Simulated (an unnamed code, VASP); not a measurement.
**HfTe: VASP beside the unnamed code**

The input INCAR:

```
ALGO     = Fast           # electronic algorithm
EDIFF    = 1E-6           # SCF threshold, eV
EDIFFG   = -0.05          # ionic threshold
ENCUT    = 600            # plane-wave cutoff, eV
GGA      = PS             # functional
IBRION   = 2              # ionic algorithm
ISIF     = 3              # what is computed and relaxed
ISMEAR   = 0              # smearing method
LASPH    = True           # aspherical terms in the spheres
LCHARG   = False          # write CHGCAR
LREAL    = False          # projectors in reciprocal space
LWAVE    = False          # write WAVECAR
NELM     = 100            # most SCF steps
NSW      = 100            # ionic steps
PREC     = Accurate       # precision mode
SIGMA    = 0.1            # smearing width, eV
```

The input KPOINTS:

```
k-points
0
Gamma
  6 6 6
```

POSCAR

```
HfTe
1.0
    0.0000000000      3.4846848375      3.4846848375
    3.4846848375      0.0000000000      3.4846848375
    3.4846848375      3.4846848375      0.0000000000
Hf Te
1 1
Direct
    0.0000000000      0.0000000000      0.0000000000
    0.5000000000      0.5000000000      0.5000000000
```

Input for the unnamed code:

```yaml
crystal:
  lattice:
    - [0.0, 3.4846848375, 3.4846848375]
    - [3.4846848375, 0.0, 3.4846848375]
    - [3.4846848375, 3.4846848375, 0.0]
  atoms:
    - { symbol: Hf, position: [0.0, 0.0, 0.0] }
    - { symbol: Te, position: [0.5, 0.5, 0.5] }
basis:
  ecutwfc: 420
kpoints:
  mp_grid: { grid: [6, 6, 6] }
hamiltonian:
  xc: pbesol
scf:
  occupations: { method: gaussian, width: 0.1 }
output:
  forces: true
  stress: true
  eigenvalues: true
relax:
  adjacent_minimum: "off"
  f_tol: 0.05
  max_steps: 80
  cell: { stress_tol: 0.5 }
```

The cell comes from a database or a generator and needn't be the stable form of this composition.

Alike in both runs: task relaxation of cell and atoms; functional PBEsol; k mesh 6 × 6 × 6; occupations gaussian, width 0.1 eV; no spin polarisation.

|  | VASP | unnamed code |
| --- | --- | --- |
| version | VASP 6.6.1 | unnamed code |
| potentials or method | VASP PAW PBE potentials, release 64 (Hf_pv, Te) | scalar-relativistic, plane waves, PAW |
| plane-wave cutoff (eV) | 600 | 420 |
| valence electrons in the cell | 16 | 42 |

The unnamed code gave:

* gap on the k mesh at the Fermi level, each at its own relaxed structure (eV): none
* relaxed volume (Å³/atom): 23.90
* relaxed cell length with the largest relative difference (Å): 4.074
* energy change over the relaxation (meV/atom): -1417

Problem. What did VASP give for the same quantities?

Solution. gap on the k mesh at the Fermi level, each at its own relaxed structure (eV): none; relaxed volume (Å³/atom): 23.79; relaxed cell length with the largest relative difference (Å): 4.067; energy change over the relaxation (meV/atom): -1432.

A gap of «none» marks a metal or a gap that the smearing closes. The two sets of potentials don't hold the same shells in valence.

Caveats: the volume moved by over 15 %; the PAW data sets were made with another functional, which shifts forces and pressure a little (VASP). The runs have no spin-orbit coupling, so splittings on Hf, Te are missing.
